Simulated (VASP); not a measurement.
VASP runs on AgPd (space group R-3m) share one base input (LDA (Ceperley-Alder, Perdew-Zunger), plane waves, VASP's LDA PAW potentials (set 64)) and change the settings named in each case.

INCAR:
```
# general
SYSTEM  = AgPd
PREC    = Accurate
ENCUT   = 300
LREAL   = F
LASPH   = T

# electronic loop
EDIFF   = 1E-6
NELM    = 100
ALGO    = Normal
LMAXMIX = 4

# smearing
ISMEAR  = -1
SIGMA   = 0.05

# ions
ISIF    = 2

# output
LWAVE   = F
LCHARG  = F
```

**KPOINTS**
```
Automatic mesh
0
Gamma
11 11 11
0 0 0
```

File POSCAR:
```
AgPd
1
    1.4119450000     0.8151870000     4.6343570000
   -1.4119450000     0.8151870000     4.6343570000
    0.0000000000    -1.6303740000     4.6343570000
Ag Pd
1 1
Direct
  0.0000000000   0.0000000000   0.0000000000
  0.5000000000   0.5000000000   0.5000000000
```

POTCAR, in this order: Ag Pd (LDA.64 set). Program: vasp_std.

| change | E(σ→0) (eV/atom) | pressure (GPa) | −TS (eV) |
|---|---|---|---|
| base run | -5.1776 | -10.08 | -0.0071 |
| GGA = PS, POTCAR Ag Pd (PBE.64 set) | -4.6952 | -5.31 | -0.0071 |
| GGA_COMPAT = .FALSE., LNONCOLLINEAR = .TRUE., LSORBIT = .TRUE., MAGMOM = 0.0 0.0 0.0 0.0 0.0 0.0, program vasp_ncl | [?] | [?] | [?] |
| KPOINTS 6×6×6 Γ-centred mesh | -5.1969 | -10.38 | -0.0063 |

**Question.** Complete the blanks.

**Answer.** 
- GGA_COMPAT = .FALSE., LNONCOLLINEAR = .TRUE., LSORBIT = .TRUE., MAGMOM = 0.0 0.0 0.0 0.0 0.0 0.0, program vasp_ncl, E(σ→0) (eV/atom): -5.2125
- GGA_COMPAT = .FALSE., LNONCOLLINEAR = .TRUE., LSORBIT = .TRUE., MAGMOM = 0.0 0.0 0.0 0.0 0.0 0.0, program vasp_ncl, pressure (GPa): -10.12
- GGA_COMPAT = .FALSE., LNONCOLLINEAR = .TRUE., LSORBIT = .TRUE., MAGMOM = 0.0 0.0 0.0 0.0 0.0 0.0, program vasp_ncl, −TS (eV): -0.0073

Energies of different potentials or functionals have different zeros. At this cut-off the stress carries a Pulay error, which pulls relaxed volumes low.

The structure comes from a computed database's AgPd entry (R-3m); how it stands against other phases isn't given here. The cell was not relaxed at this level, and it may have been scaled. The electron count is odd and the run is not spin-polarised, which forces a metal.
